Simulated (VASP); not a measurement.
# Zn2Pd (Fm-3m) in VASP: single point with PBE

Aim: the single point of Zn2Pd with PBE.

All numbers are computed with VASP 6.6.1; they aren't measurements. Logs are shortened: lines on timing, memory, paths and dates and some standing lists are left out, and cuts for length are marked.

## (1) The cell of the first run

It takes space group Fm-3m (No. 225, cubic). Conventional cell: a = 5.967 Å, b = 5.967 Å, c = 5.967 Å, α = 90.00°, β = 90.00°, γ = 90.00°. Zn (site symmetry -43m) has 4 Pd at 2.58 Å and 6 Zn at 2.98 Å within 3.4 Å. Pd (site symmetry m-3m) has 8 Zn at 2.58 Å within 3.4 Å.

The cell was generated, and may not be a known phase.

## (2) Single point, PBE, collinear spin

File INCAR:

```
SYSTEM = Zn2Pd
PREC = Accurate ; ENCUT = 500
EDIFF = 1E-6 ; ISMEAR = 0
SIGMA = 0.1 ; LREAL = .FALSE.
LASPH = .TRUE. ; NELM = 200
ALGO = Normal ; ISIF = 2
LWAVE = .FALSE. ; LCHARG = .TRUE.
ISPIN = 2 ; MAGMOM = 0 0 1
LORBIT = 11 ; LMAXMIX = 4
GGA = PE ; LELF = .TRUE.
LVHAR = .TRUE. ; NBANDS = 28
GGA_COMPAT = .FALSE.
```

File KPOINTS:

```
Automatic mesh
0
G
  6 6 6
  0 0 0
```

File POSCAR:

```
Zn2Pd
1.0
    0.0000000000      2.9834555288      2.9834555288
    2.9834555288      0.0000000000      2.9834555288
    2.9834555288      2.9834555288      0.0000000000
Zn Pd
2 1
Direct
    0.2500000000      0.2500000000      0.2500000000
    0.7500000000      0.7500000000      0.7500000000
    0.0000000000      0.0000000000      0.0000000000
```

Potentials or basis: VASP PAW PBE potentials, release 64 (Zn, Pd).

Launch:

```
> cat potpaw_PBE.64/Zn/POTCAR potpaw_PBE.64/Pd/POTCAR > POTCAR
> mpirun -np 1 vasp_std > vasp.out
```

OUTCAR:

```text
SYSTEM = Zn2Pd
   PREC = Accurate
   ENCUT = 500
   EDIFF = 1E-6
   ISMEAR = 0
   LREAL = .FALSE.
   LASPH = .TRUE.
   NELM = 200
   ISIF = 2
   ISPIN = 2
   LORBIT = 11
   GGA = PE

 ion  position               nearest neighbor table
   1  0.250  0.250  0.250-   3 2.58   3 2.58   3 2.58   3 2.58   2 2.98   2 2.98   2 2.98   2 2.98
                             2 2.98   2 2.98
   2  0.750  0.750  0.750-   3 2.58   3 2.58   3 2.58   3 2.58   1 2.98   1 2.98   1 2.98   1 2.98
                             1 2.98   1 2.98
   3  0.000  0.000  0.000-   2 2.58   2 2.58   2 2.58   1 2.58   1 2.58   1 2.58   2 2.58   1 2.58

  LATTYP: Found a face centered cubic cell.
 ALAT       =     5.9669110576

  Lattice vectors:

 A1 = (   0.0000000000,   2.9834555288,   2.9834555288)
 A2 = (   2.9834555288,   0.0000000000,   2.9834555288)
 A3 = (   2.9834555288,   2.9834555288,   0.0000000000)

Analysis of symmetry for initial positions (statically):
=====================================================================
 Subroutine PRICEL returns:
 Original cell was already a primitive cell.

 Routine SETGRP: Setting up the symmetry group for a
 face centered cubic supercell.

 Subroutine GETGRP returns: Found 48 space group operations
 (whereof 48 operations were pure point group operations)
 out of a pool of 48 trial point group operations.

The static configuration has the point symmetry O_h .

Analysis of symmetry for dynamics (positions and initial velocities):
=====================================================================
 Subroutine PRICEL returns:
 Original cell was already a primitive cell.

 Routine SETGRP: Setting up the symmetry group for a
 face centered cubic supercell.

 Subroutine GETGRP returns: Found 48 space group operations
 (whereof 48 operations were pure point group operations)
 out of a pool of 48 trial point group operations.

The dynamic configuration has the point symmetry O_h .

Analysis of structural, dynamic, and magnetic symmetry:
=====================================================================
 Subroutine PRICEL returns:
 Original cell was already a primitive cell.

 Routine SETGRP: Setting up the symmetry group for a
 face centered cubic supercell.

 Subroutine GETGRP returns: Found 48 space group operations
 (whereof 48 operations were pure point group operations)
 out of a pool of 48 trial point group operations.

The overall configuration has the point symmetry O_h .

 Subroutine INISYM returns: Found 48 space group operations
[... 115 lines left out ...]
   GGA     = PE    functional components
   LHFCALC =     F    Hartree Fock is set to
   AEXX    =    0.0000 exact exchange contribution
   IVDW    =     0    specifies the selected vdW correction
   LEPSILON=     F    determine dielectric tensor
   LRPA    =     F    only Hartree local field effects (RPA)
 spin polarized calculation
 Gauss-broadening in eV      SIGMA  =   0.10
  energy-cutoff  :      500.00
  volume of cell :       53.11
 maximum number of plane-waves:      1363
   NGX = 15   NGY = 15   NGZ = 15

 number of electron      33.9999970 magnetization      -0.0054381

 number of electron      33.9999970 magnetization       0.0005491

 Free energy of the ion-electron system (eV)
  ---------------------------------------------------
  ext. energy  EPLUGINS =         0.00000000
  ---------------------------------------------------
  free energy    TOTEN  =        -8.07820236 eV

  energy without entropy =       -8.05889798  energy(sigma->0) =       -8.06855017

 E-fermi :   3.6623     XC(G=0): -11.0012

 val. band max:        3.5981282750   @ k =  -0.3333   0.3333   0.1667
 cond. band min:       3.6714216050   @ k =   0.5000   0.3333   0.0000
 fundamental gap:      0.0732933300
 Fermi energy:         3.6623334888

 spin component 1

 k-point     1 :       0.0000    0.0000    0.0000
  band No.  band energies     occupation
      1      -4.5185      1.00000
      2      -3.5664      1.00000
      3      -3.5664      1.00000
      4      -3.3207      1.00000
      5      -3.3207      1.00000
      6      -3.3207      1.00000
[... 485 lines left out ...]
     27      19.7673      0.00000
     28      20.1907      0.00000
 Fermi energy:         3.6623334888

 spin component 2

 k-point     1 :       0.0000    0.0000    0.0000
  band No.  band energies     occupation
      1      -4.5182      1.00000
      2      -3.5663      1.00000
      3      -3.5663      1.00000
      4      -3.3206      1.00000
      5      -3.3206      1.00000
      6      -3.3206      1.00000
[... 485 lines left out ...]
     27      19.7674      0.00000
     28      20.1909      0.00000

------------------------ aborting loop because EDIFF is reached ----------------------------------------

  FORCE on cell =-STRESS in cart. coord.  units (eV):
  Direction    XX          YY          ZZ          XY          YZ          ZX
  --------------------------------------------------------------------------------------
  -------------------------------------------------------------------------------------
  Total        0.0955107      0.0955107      0.0955107     -0.0000000      0.0000000     -0.0000000
  in kB        2.8812047      2.8812047      2.8812047     -0.0000000      0.0000000     -0.0000000
  external PRESSURE =       2.8812047 kB  Pullay stress =       0.0000000 kB

 VOLUME and BASIS-vectors are now :
 -----------------------------------------------------------------------------
  energy-cutoff  :      500.00
  volume of cell :       53.11
      direct lattice vectors                 reciprocal lattice vectors
     0.000000000  2.983455529  2.983455529    -0.167590901  0.167590901  0.167590901
     2.983455529  0.000000000  2.983455529     0.167590901 -0.167590901  0.167590901
     2.983455529  2.983455529  0.000000000     0.167590901  0.167590901 -0.167590901

 POSITION                                       TOTAL-FORCE (eV/Angst)
 -----------------------------------------------------------------------------------
      1.49173      1.49173      1.49173         0.000000      0.000000      0.000000
      4.47518      4.47518      4.47518        -0.000000     -0.000000     -0.000000
      0.00000      0.00000      0.00000         0.000000      0.000000      0.000000
 -----------------------------------------------------------------------------------
    total drift:                               -0.000000     -0.000000      0.000000

  FREE ENERGIE OF THE ION-ELECTRON SYSTEM (eV)
  ---------------------------------------------------
  free  energy   TOTEN  =        -8.0782023622 eV

  energy  without entropy=       -8.0588979767  energy(sigma->0) =       -8.06855017

 total charge

# of ion       s       p       d       tot
------------------------------------------
    1        0.615   0.366   9.750  10.732
    2        0.615   0.366   9.750  10.732
    3        0.573   0.400   8.602   9.575
--------------------------------------------------
tot          1.804   1.132  28.102  31.039

 magnetization (x)

# of ion       s       p       d       tot
------------------------------------------
    1        0.000   0.000   0.000   0.000
    2        0.000   0.000   0.000   0.000
    3        0.000   0.000   0.000   0.000
--------------------------------------------------
tot          0.000   0.000   0.000   0.000
```

OSZICAR:

```text
N       E                     dE             d eps       ncg     rms          rms(c)
DAV:   1     0.228331283305E+03    0.22833E+03   -0.15062E+04  1816   0.157E+03
DAV:   2     0.774660335977E+01   -0.22058E+03   -0.20317E+03  1804   0.340E+02
DAV:   3    -0.799802588785E+01   -0.15745E+02   -0.15441E+02  2004   0.940E+01
DAV:   4    -0.823900270807E+01   -0.24098E+00   -0.24080E+00  2016   0.113E+01
DAV:   5    -0.824344232995E+01   -0.44396E-02   -0.44393E-02  1964   0.143E+00    0.664E+00
DAV:   6    -0.810580470522E+01    0.13764E+00   -0.62781E-01  2216   0.183E+01    0.401E+00
DAV:   7    -0.808679870546E+01    0.19006E-01   -0.10997E-01  1908   0.355E+00    0.178E+00
DAV:   8    -0.807926817974E+01    0.75305E-02   -0.74796E-03  2200   0.155E+00    0.725E-01
DAV:   9    -0.807806484505E+01    0.12033E-02   -0.45291E-03  1916   0.683E-01    0.115E-01
DAV:  10    -0.807818083936E+01   -0.11599E-03   -0.18476E-04  2028   0.170E-01    0.530E-02
DAV:  11    -0.807820581399E+01   -0.24975E-04   -0.41556E-05  1936   0.651E-02    0.216E-02
DAV:  12    -0.807820210204E+01    0.37119E-05   -0.27579E-06  1824   0.128E-02    0.472E-03
DAV:  13    -0.807820236224E+01   -0.26020E-06   -0.45777E-07  1416   0.451E-03
   1 F= -.80782024E+01 E0= -.80685502E+01  d E =-.193044E-01  mag=    -0.0001
```

It used 42 s of CPU time on 1 thread of Intel Xeon 8481C, on a shared host.

Results:

| Quantity | Value |
| --- | --- |
| Free energy | -8.0782 eV |
| Pressure | 0.3 GPa |
| Band gap on the k mesh | zero (filled and empty bands overlap) |
| Net moment | 0.00 μB per cell |
| Valence electrons inside the program's atomic spheres | Zn 10.73; Pd 9.57 |

Levels at points of the mesh, in eV from the Fermi level:
Spin up:
| k point | band 15 | band 16 | band 17 | band 18 | band 19 | band 20 |
| --- | --- | --- | --- | --- | --- | --- |
| (0.00, 0.00, 0.00) | -2.41 | -2.41 | 4.10 | 6.22 | 6.22 | 6.22 |
| (0.50, 0.00, 0.00) | -2.40 | -2.40 | -1.83 | 3.71 | 3.71 | 5.67 |
| (0.50, 0.50, 0.00) | -2.50 | -2.50 | -1.14 | 0.35 | 0.35 | 3.20 |
Spin down:
```csv
k point,band 13,band 14,band 15,band 16,band 17,band 18,band 19,band 20,band 21,band 22
"(0.00, 0.00, 0.00)",-3.51,-3.51,-2.41,-2.41,4.10,6.22,6.22,6.22,7.26,7.26
"(0.50, 0.00, 0.00)",-3.14,-3.14,-2.40,-2.40,-1.83,3.71,3.71,5.67,6.56,6.56
"(0.50, 0.50, 0.00)",-3.74,-2.52,-2.50,-2.50,-1.14,0.35,0.35,3.20,5.68,12.90
```

The gap in the log of VASP goes by the Fermi energy; the results here count the filled bands.